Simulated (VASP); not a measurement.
# BeB2 (P4_2/mnm) in VASP: a series of runs, part 2 of 2

VASP 6.6.1.

### 3 Single point, PBEsol

This run uses another cell than the first one, of 9.04 Å³/atom.

Contents of INCAR:

```
SYSTEM = BeB2
PREC = Accurate
ENCUT = 520
EDIFF = 1E-7
ISMEAR = -1
SIGMA = 0.1
LREAL = .False.
LASPH = .True.
NELM = 80
ALGO = Normal
ISIF = 2
LWAVE = .False.
LCHARG = .True.
GGA = PS
LELF = .True.
LVHAR = .True.
NBANDS = 17
```

Contents of KPOINTS:

```
Automatic mesh
0
Gamma
  12 12 11
  0 0 0
```

Contents of POSCAR:

```
BeB2
1.0
    3.6719379284      0.0000000000      0.0000000000
    0.0000000000      3.6719379284      0.0000000000
    0.0000000000      0.0000000000      4.0226787242
Be B
2 4
Direct
    0.0000000000      0.0000000000      0.0000000000
    0.5000000000      0.5000000000      0.5000000000
    0.3464008732      0.3464008732      0.0000000000
    0.1535991268      0.8464008732      0.5000000000
    0.6535991268      0.6535991268      0.0000000000
    0.8464008732      0.1535991268      0.5000000000
```

Potentials or basis: VASP PAW PBE potentials, release 64 (Be, B).

On the command line:

```console
> cat potpaw_PBE.64/Be/POTCAR potpaw_PBE.64/B/POTCAR > POTCAR
> mpirun -np 1 vasp_std > vasp.out
```

OUTCAR:

```text
SYSTEM = BeB2
   PREC = Accurate
   ENCUT = 520
   EDIFF = 1E-7
   ISMEAR = -1
   LREAL = .False.
   LASPH = .True.
   NELM = 80
   ISIF = 2
   GGA = PS

 ion  position               nearest neighbor table
   1  0.000  0.000  0.000-   3 1.80   5 1.80   4 2.16   6 2.16   4 2.16   6 2.16
   2  0.500  0.500  0.500-   4 1.80   6 1.80   5 2.16   3 2.16   3 2.16   5 2.16
   3  0.346  0.346  0.000-   5 1.60   1 1.80   2 2.16   2 2.16
   4  0.154  0.846  0.500-   6 1.60   2 1.80   1 2.16   1 2.16
   5  0.654  0.654  0.000-   3 1.60   1 1.80   2 2.16   2 2.16
   6  0.846  0.154  0.500-   4 1.60   2 1.80   1 2.16   1 2.16

  LATTYP: Found a simple tetragonal cell.
 ALAT       =     3.6719379284
 C/A-ratio  =     1.0955192606

  Lattice vectors:

 A1 = (   3.6719379284,   0.0000000000,   0.0000000000)
 A2 = (   0.0000000000,   3.6719379284,   0.0000000000)
 A3 = (   0.0000000000,   0.0000000000,   4.0226787242)

Analysis of symmetry for initial positions (statically):
=====================================================================
 Subroutine PRICEL returns:
 Original cell was already a primitive cell.

 Routine SETGRP: Setting up the symmetry group for a
 simple tetragonal supercell.

 Subroutine GETGRP returns: Found 16 space group operations
 (whereof  8 operations were pure point group operations)
 out of a pool of 16 trial point group operations.

The static configuration has the point symmetry D_2h.
 The point group associated with its full space group is D_4h.

Analysis of symmetry for dynamics (positions and initial velocities):
=====================================================================
 Subroutine PRICEL returns:
 Original cell was already a primitive cell.

 Routine SETGRP: Setting up the symmetry group for a
 simple tetragonal supercell.

 Subroutine GETGRP returns: Found 16 space group operations
 (whereof  8 operations were pure point group operations)
 out of a pool of 16 trial point group operations.
[... 133 lines left out ...]
  Thomas-Fermi vector in A             =   2.226009
   LORBIT       =      0    0 simple, 1 ext, 2 COOP (PROOUT), +10 PAW based schemes
   GGA     = PS    functional components
   LHFCALC =     F    Hartree Fock is set to
   AEXX    =    0.0000 exact exchange contribution
   IVDW    =     0    specifies the selected vdW correction
   LEPSILON=     F    determine dielectric tensor
   LRPA    =     F    only Hartree local field effects (RPA)
 non-spin polarized calculation
  energy-cutoff  :      520.00
  volume of cell :       54.24
 maximum number of plane-waves:      1500
 NGX is ok and might be reduce to    28
   NGX = 13   NGY = 13   NGZ = 15

 number of electron      15.9999999 magnetization

 Free energy of the ion-electron system (eV)
  ---------------------------------------------------
  ext. energy  EPLUGINS =         0.00000000
  ---------------------------------------------------
  free energy    TOTEN  =       -28.92500807 eV

  energy without entropy =      -28.87121560  energy(sigma->0) =      -28.89811184

 E-fermi :   4.6975     XC(G=0): -10.7196

 val. band max:        4.6849656858   @ k =   0.2500   0.2500   0.3636
 cond. band min:       4.7267339786   @ k =   0.5000   0.1667   0.1818
 fundamental gap:      0.0417682928
 Fermi energy:         4.6974896176

 k-point     1 :       0.0000    0.0000    0.0000
  band No.  band energies     occupation
      1      -7.8590      2.00000
      2      -2.5396      2.00000
      3      -1.1207      2.00000
      4       0.6987      2.00000
      5       0.6987      2.00000
      6       2.2463      2.00000
[... 457 lines left out ...]
      4      -1.2959      2.00000
      5       1.3443      2.00000
      6       2.3388      2.00000
[... 9 lines left out ...]
     16      13.6205      0.00000
     17      14.4928      0.00000

 [... further k-points ...]

------------------------ aborting loop because EDIFF is reached ----------------------------------------

  FORCE on cell =-STRESS in cart. coord.  units (eV):
  Direction    XX          YY          ZZ          XY          YZ          ZX
  --------------------------------------------------------------------------------------
  -------------------------------------------------------------------------------------
  Total        0.0787571      0.0787571      0.0355315      0.0000000      0.0000000      0.0000000
  in kB        2.3264519      2.3264519      1.0495873      0.0000000      0.0000000      0.0000000
  external PRESSURE =       1.9008304 kB  Pullay stress =       0.0000000 kB

 VOLUME and BASIS-vectors are now :
 -----------------------------------------------------------------------------
  energy-cutoff  :      520.00
  volume of cell :       54.24
      direct lattice vectors                 reciprocal lattice vectors
     3.671937928  0.000000000  0.000000000     0.272335758  0.000000000  0.000000000
     0.000000000  3.671937928  0.000000000     0.000000000  0.272335758  0.000000000
     0.000000000  0.000000000  4.022678724     0.000000000  0.000000000  0.248590571

 POSITION                                       TOTAL-FORCE (eV/Angst)
 -----------------------------------------------------------------------------------
      0.00000      0.00000      0.00000        -0.000000     -0.000000      0.000000
      1.83597      1.83597      2.01134        -0.000000     -0.000000      0.000000
      1.27196      1.27196      0.00000        -0.012793     -0.012793      0.000000
      0.56401      3.10793      2.01134         0.012793     -0.012793      0.000000
      2.39998      2.39998      0.00000         0.012793      0.012793     -0.000000
      3.10793      0.56401      2.01134        -0.012793      0.012793     -0.000000
 -----------------------------------------------------------------------------------
    total drift:                               -0.000000      0.000000     -0.000000

  FREE ENERGIE OF THE ION-ELECTRON SYSTEM (eV)
  ---------------------------------------------------
  free  energy   TOTEN  =       -28.9250080729 eV

  energy  without entropy=      -28.8712156005  energy(sigma->0) =      -28.89811184
```

Wall time 55 s (1 thread of Oxide Virtual Turin-like, shared host); peak memory 0.22 GiB.

Results:

| Item | Value |
| --- | --- |
| Free energy | -28.9250 eV |
| Pressure | 0.2 GPa |
| Largest force | 0.018 eV/Å |
| Band gap on the k mesh | zero (bands 8 and 9 overlap by 1.81 eV) |

Forces in eV/Å, atoms in the order of the input:
```
Be   0.000  0.000  0.000
Be   0.000  0.000  0.000
B   -0.013 -0.013  0.000
B    0.013 -0.013  0.000
B    0.013  0.013  0.000
B   -0.013  0.013  0.000
```

Stress tensor (GPa, compression positive):
```
0.23 0.00 0.00
0.00 0.23 0.00
0.00 0.00 0.10
```

Levels at points of the mesh, in eV from the Fermi level:
| k point | band 5 | band 6 | band 7 | band 8 | band 9 | band 10 | band 11 | band 12 |
| --- | --- | --- | --- | --- | --- | --- | --- | --- |
| (0.00, 0.00, 0.00) | -4.00 | -2.45 | -1.28 | -1.18 | 0.83 | 2.75 | 2.75 | 4.17 |
| (0.50, 0.00, 0.00) | -3.49 | -3.49 | -2.50 | -2.50 | 0.86 | 0.86 | 2.76 | 2.76 |
| (0.50, 0.50, 0.00) | -2.53 | -2.53 | -0.88 | -0.88 | -0.86 | -0.86 | 1.83 | 1.83 |

Caveat: the PAW data sets were made with another functional, which shifts forces and pressure a little.

### 4 Single point, PBEsol

This run uses another cell than the first one, of 9.22 Å³/atom.

Contents of INCAR:

```
SYSTEM = BeB2
PREC = Accurate
ENCUT = 520
EDIFF = 1E-6
ISMEAR = -1
SIGMA = 0.1
LREAL = .FALSE.
LASPH = .TRUE.
NELM = 80
ALGO = Normal
ISIF = 2
LWAVE = .FALSE.
LCHARG = .TRUE.
GGA = PS
LELF = .TRUE.
LVHAR = .TRUE.
NBANDS = 17
```

Contents of KPOINTS:

```
Automatic mesh
0
G
  12 12 11
  0 0 0
```

POSCAR, as its differences from that of step 3:

```diff
@@ -2,5 +2,5 @@
 1.0
-    3.6719379284      0.0000000000      0.0000000000
-    0.0000000000      3.6719379284      0.0000000000
-    0.0000000000      0.0000000000      4.0226787242
+    3.6962561068      0.0000000000      0.0000000000
+    0.0000000000      3.6962561068      0.0000000000
+    0.0000000000      0.0000000000      4.0493197570
 Be B
```

On the command line:

```console
> cat potpaw_PBE.64/Be/POTCAR potpaw_PBE.64/B/POTCAR > POTCAR
> mpirun -np 1 vasp_std > vasp.out
```

Wall time 54 s (1 thread of Oxide Virtual Turin-like, shared host); peak memory 0.22 GiB.

It converged, with:

| Quantity | Value |
| --- | --- |
| Free energy | -28.9183 eV |
| Pressure | -2.2 GPa |
| Largest force | 0.086 eV/Å |
| Band gap on the k mesh | zero (bands 8 and 9 overlap by 1.82 eV) |

Forces in eV/Å, atoms in the order of the input:
```
Be   0.000  0.000  0.000
Be   0.000  0.000  0.000
B    0.060  0.060  0.000
B   -0.060  0.060  0.000
B   -0.060 -0.060  0.000
B    0.060 -0.060  0.000
```

Stress tensor (GPa, compression positive):
```
-2.65  0.00  0.00
 0.00 -2.65  0.00
 0.00  0.00 -1.43
```

Levels at points of the mesh, in eV from the Fermi level:
| k point | band 5 | band 6 | band 7 | band 8 | band 9 | band 10 | band 11 | band 12 |
| --- | --- | --- | --- | --- | --- | --- | --- | --- |
| (0.00, 0.00, 0.00) | -3.96 | -2.45 | -1.28 | -1.12 | 0.83 | 2.70 | 2.70 | 4.13 |
| (0.50, 0.00, 0.00) | -3.42 | -3.42 | -2.52 | -2.52 | 0.87 | 0.87 | 2.72 | 2.72 |
| (0.50, 0.50, 0.00) | -2.47 | -2.47 | -0.90 | -0.90 | -0.87 | -0.87 | 1.85 | 1.85 |

Caveat: the PAW data sets were made with another functional, which shifts forces and pressure a little.

### 5 Single point, PBEsol

This run uses another cell than the first one, of 8.98 Å³/atom.

Contents of INCAR:

```
PREC = Accurate
ENCUT = 520
EDIFF = 1E-6
ISMEAR = -1
SIGMA = 0.1
LREAL = F
LASPH = T
NELM = 100
ALGO = Normal
ISIF = 2
LWAVE = F
LCHARG = F
GGA = PS
NBANDS = 17
```

Contents of KPOINTS:

```
Automatic mesh
0
Gamma
  10 10 16
```

Contents of POSCAR:

```
BeB2
1.0
    3.6821474843      0.0000000000      0.0000000000
    0.0000000000      3.6821474843      0.0000000000
    0.0000000000      0.0000000000      3.9757241903
Be B
2 4
Direct
    0.0000000000      0.0000000000      0.0000000000
    0.5000000000      0.5000000000      0.5000000000
    0.3464765806      0.3464765806      0.0000000000
    0.1535234194      0.8464765806      0.5000000000
    0.6535234194      0.6535234194      0.0000000000
    0.8464765806      0.1535234194      0.5000000000
```

On the command line:

```console
> cat potpaw_PBE.64/Be/POTCAR potpaw_PBE.64/B/POTCAR > POTCAR
> mpirun -np 1 vasp_std > vasp.out
```

Run time: 59 s. Hardware: 1 thread of Oxide Virtual Turin-like, shared host; peak memory 0.23 GiB.

The run converged. Its results:

- Free energy: -28.9279 eV
- Pressure: 0.2 GPa
- Largest force: 0.018 eV/Å
- Band gap on the k mesh: zero (bands 8 and 9 overlap by 1.57 eV)

Forces on the atoms (eV/Å):
```
Be   0.000  0.000  0.000
Be   0.000  0.000  0.000
B   -0.013 -0.013  0.000
B    0.013 -0.013  0.000
B    0.013  0.013  0.000
B   -0.013  0.013  0.000
```

Stress tensor (GPa, compression positive):
```
0.23 0.00 0.00
0.00 0.23 0.00
0.00 0.00 0.12
```

Levels at points of the mesh, in eV from the Fermi level:
```csv
k point,band 4,band 5,band 6,band 7,band 8,band 9,band 10,band 11,band 12,band 13
"(0.00, 0.00, 0.00)",-4.11,-4.11,-2.36,-1.29,-1.27,0.72,2.79,2.79,4.12,4.12
"(0.50, 0.00, 0.00)",-4.00,-3.53,-3.53,-2.50,-2.50,0.84,0.84,2.76,2.76,5.12
"(0.50, 0.50, 0.00)",-7.65,-2.60,-2.60,-0.79,-0.79,-0.74,-0.74,1.83,1.83,7.92
"(0.00, 0.00, 0.50)",-4.28,-3.02,-3.02,-0.87,-0.87,0.76,0.76,2.64,2.64,4.17
"(0.50, 0.00, 0.50)",-7.45,-2.79,-2.79,0.27,0.27,0.80,0.80,1.63,1.63,5.89
"(0.50, 0.50, 0.50)",-5.91,-5.24,-5.24,-5.23,-5.23,2.96,2.96,6.15,6.15,8.07
```

Caveat: the PAW data sets were made with another functional, which shifts forces and pressure a little.

### 6 Summary

```tsv
cell	k mesh	gap on the mesh (eV)	pressure (GPa)	largest force (eV/Å)
a = 3.647, b = 3.647, c = 3.996 Å, 6 atoms	12 × 12 × 11	none	2.8	0.13
a = 3.672, b = 3.672, c = 4.023 Å, 6 atoms	12 × 12 × 11	none	0.2	0.02
a = 3.696, b = 3.696, c = 4.049 Å, 6 atoms	12 × 12 × 11	none	-2.2	0.09
a = 3.682, b = 3.682, c = 3.976 Å, 6 atoms	10 × 10 × 16	none	0.2	0.02
```

Alike in all rows: task single point; level PBEsol; potentials or basis VASP PAW PBE potentials, release 64 (Be, B); no spin polarisation; cutoff (eV) 520; smearing fermi-dirac 0.1 eV.

Caveats: the PAW data sets were made with another functional, which shifts forces and pressure a little.

Total energies depend on the potentials used, so only differences within one code and one set of settings carry meaning.

The gap in the log of VASP goes by the Fermi energy; the results here count the filled bands.